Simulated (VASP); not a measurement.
# ThP (F-43m) in VASP: further runs, part 2 of 2

VASP 6.6.1. Earlier steps stand in the parts before.

## (4) Single point, PBE, non-collinear spin, zero start, spin-orbit coupling (34.57 Å³/atom)

This run uses another cell than the first one, of 34.57 Å³/atom.

INCAR reads:

```
PREC = Accurate ; ENCUT = 520
EDIFF = 1E-7 ; ISMEAR = 0
SIGMA = 0.05 ; LREAL = F
LASPH = T ; NELM = 150
ALGO = Normal ; ISIF = 2
LWAVE = F ; LCHARG = F
LNONCOLLINEAR = T ; MAGMOM = 0 0 0 0 0 0
LORBIT = 11 ; LSORBIT = T
GGA_COMPAT = F ; LORBMOM = T
LMAXMIX = 6 ; GGA = PE
NBANDS = 29
```

KPOINTS reads:

```
regular mesh
0
Gamma
  10 10 10
```

POSCAR reads:

```
ThP
1.0
    0.0000000000      3.2576090003      3.2576090003
    3.2576090003      0.0000000000      3.2576090003
    3.2576090003      3.2576090003      0.0000000000
Th P
1 1
Direct
    0.0000000000      0.0000000000      0.0000000000
    0.2500000000      0.2500000000      0.2500000000
```

Potentials or basis: VASP PAW PBE potentials, release 64 (Th, P).

Run with:

```
cat potpaw_PBE.64/Th/POTCAR potpaw_PBE.64/P/POTCAR > POTCAR
mpirun -np 1 vasp_ncl > vasp.out
```

OUTCAR:

```text
PREC = Accurate
   ENCUT = 520
   EDIFF = 1E-7
   ISMEAR = 0
   LREAL = F
   LASPH = T
   NELM = 150
   ISIF = 2
   LNONCOLLINEAR = T
   LORBIT = 11
   LSORBIT = T
   GGA = PE

 ion  position               nearest neighbor table
   1  0.000  0.000  0.000-   2 2.82   2 2.82   2 2.82   2 2.82
   2  0.250  0.250  0.250-   1 2.82   1 2.82   1 2.82   1 2.82

  LATTYP: Found a face centered cubic cell.
 ALAT       =     6.5152180006

  Lattice vectors:

 A1 = (   0.0000000000,   3.2576090003,   3.2576090003)
 A2 = (   3.2576090003,   0.0000000000,   3.2576090003)
 A3 = (   3.2576090003,   3.2576090003,   0.0000000000)

Analysis of symmetry for initial positions (statically):
=====================================================================
 Subroutine PRICEL returns:
 Original cell was already a primitive cell.

 Routine SETGRP: Setting up the symmetry group for a
 face centered cubic supercell.

[... 1038 lines left out ...]
     0.0000000    -0.0005548     0.0000000    -0.0009730    -0.0002165    -0.0004877     0.0000000
     0.0000000     0.0000000    -0.0009730     0.0000000    -0.0009730     0.0000000     0.0000000
     0.0000000    -0.0005548    -0.0002165    -0.0009730     0.0000000    -0.0004877     0.0000000
    -0.0002703    -0.0008878    -0.0004877     0.0000000    -0.0004877     0.0000000    -0.0002703
    -0.0015145    -0.0003329     0.0000000     0.0000000     0.0000000    -0.0002703     0.0000000

 Ion:    2  E_soc:     -0.0021371
 l=   1
     0.0000000    -0.0003562    -0.0003562
    -0.0003562     0.0000000    -0.0003562
    -0.0003562    -0.0003562     0.0000000
 l=   2
     0.0000000     0.0000000     0.0000000     0.0000000     0.0000000
     0.0000000     0.0000000     0.0000000     0.0000000     0.0000000
     0.0000000     0.0000000     0.0000000     0.0000000     0.0000000
     0.0000000     0.0000000     0.0000000     0.0000000     0.0000000
     0.0000000     0.0000000     0.0000000     0.0000000     0.0000000
 l=   3
     0.0000000     0.0000000     0.0000000     0.0000000     0.0000000     0.0000000     0.0000000
     0.0000000     0.0000000     0.0000000     0.0000000     0.0000000     0.0000000     0.0000000
     0.0000000     0.0000000     0.0000000     0.0000000     0.0000000     0.0000000     0.0000000
     0.0000000     0.0000000     0.0000000     0.0000000     0.0000000     0.0000000     0.0000000
     0.0000000     0.0000000     0.0000000     0.0000000     0.0000000     0.0000000     0.0000000
     0.0000000     0.0000000     0.0000000     0.0000000     0.0000000     0.0000000     0.0000000
     0.0000000     0.0000000     0.0000000     0.0000000     0.0000000     0.0000000     0.0000000

 total charge

# of ion       s       p       d       f       tot
--------------------------------------------------
    1        2.122   5.820   1.036   0.309   9.287
    2        1.039   1.532   0.000   0.000   2.571
--------------------------------------------------
tot          3.161   7.353   1.036   0.309  11.858

 magnetization (x)

# of ion       s       p       d       f       tot
--------------------------------------------------
    1        0.000   0.000   0.000  -0.000  -0.000
    2       -0.000  -0.000   0.000   0.000  -0.000
--------------------------------------------------
tot         -0.000   0.000   0.000  -0.000  -0.000

 magnetization (y)

# of ion       s       p       d       f       tot
--------------------------------------------------
    1       -0.000   0.000   0.000  -0.000  -0.000
    2        0.000   0.000   0.000   0.000   0.000
--------------------------------------------------
tot         -0.000   0.000   0.000  -0.000  -0.000

 magnetization (z)

# of ion       s       p       d       f       tot
--------------------------------------------------
    1        0.000  -0.000  -0.000  -0.000  -0.000
    2        0.000  -0.000   0.000   0.000  -0.000
--------------------------------------------------
tot          0.000  -0.000  -0.000  -0.000  -0.000
```

OSZICAR:

```text
N       E                     dE             d eps       ncg     rms          rms(c)
DAV:   1     0.159669542363E+03    0.15967E+03   -0.67060E+03  4234   0.104E+03
DAV:   2     0.579587988756E+01   -0.15387E+03   -0.14916E+03  5310   0.251E+02
DAV:   3    -0.162614364431E+02   -0.22057E+02   -0.21622E+02  6522   0.932E+01
DAV:   4    -0.176487875792E+02   -0.13874E+01   -0.13822E+01  7412   0.216E+01
DAV:   5    -0.176853895464E+02   -0.36602E-01   -0.36575E-01  6493   0.354E+00    0.486E+01
DAV:   6    -0.157502772502E+02    0.19351E+01   -0.59530E+00  5369   0.122E+01    0.300E+01
DAV:   7    -0.157423948562E+02    0.78824E-02   -0.21980E+00  7060   0.814E+00    0.229E+01
DAV:   8    -0.157590743522E+02   -0.16679E-01   -0.16086E-01  7154   0.228E+00    0.498E+00
DAV:   9    -0.157377898160E+02    0.21285E-01   -0.22011E-01  6399   0.262E+00    0.658E-01
DAV:  10    -0.157356906983E+02    0.20991E-02   -0.22437E-02  6252   0.818E-01    0.863E-01
DAV:  11    -0.157357332650E+02   -0.42567E-04   -0.14278E-03  6756   0.206E-01    0.154E-01
DAV:  12    -0.157356799627E+02    0.53302E-04   -0.61420E-04  6948   0.149E-01    0.120E-01
DAV:  13    -0.157356958484E+02   -0.15886E-04   -0.55343E-05  6796   0.458E-02    0.606E-02
DAV:  14    -0.157356972465E+02   -0.13981E-05   -0.12986E-05  6300   0.235E-02    0.456E-02
DAV:  15    -0.157356976282E+02   -0.38165E-06   -0.20100E-06  7516   0.827E-03    0.110E-02
DAV:  16    -0.157356972133E+02    0.41493E-06   -0.19453E-06  6628   0.912E-03    0.403E-03
DAV:  17    -0.157356970858E+02    0.12743E-06   -0.25453E-07  6460   0.311E-03    0.533E-04
DAV:  18    -0.157356970772E+02    0.86193E-08   -0.24695E-08  3740   0.120E-03
   1 F= -.15735697E+02 E0= -.15734396E+02  d E =-.260296E-02  mag=     0.0000     0.0000    -0.0000
```

It took 3.7 min on 1 thread of Intel Xeon 6975P-C (Granite Rapids), shared host; peak memory 0.52 GiB.

Results:

* Free energy: -15.7357 eV
* Pressure: -2.5 GPa
* Net moment: 0.00 μB per cell
* Valence electrons inside the program's atomic spheres: Th 9.29; P 2.57

Moments on the atoms (μB; x, y, z):
```
Th  0.00 0.00 0.00
P   0.00 0.00 0.00
```

## (5) Summary

```csv
spin,cell,k mesh,pressure (GPa),moment (μB)
off,"a = 4.696 Å, angles 60.0°, 2 atoms",6 × 6 × 6,-5.2,-
"non-collinear, zero start, SOC","a = 4.547 Å, angles 60.0°, 2 atoms",10 × 10 × 10,0.0,0.00
"non-collinear, zero start, SOC","a = 4.607 Å, angles 60.0°, 2 atoms",10 × 10 × 10,-2.5,0.00
```

Alike in all rows: task single point; level PBE; potentials or basis VASP PAW PBE potentials, release 64 (Th, P); cutoff (eV) 520; smearing gaussian 0.05 eV.

Caveats: the pressure is far from zero, so the cell isn’t at rest at this level (at least some runs).

Absolute energies hang on the potentials; compare differences alone.
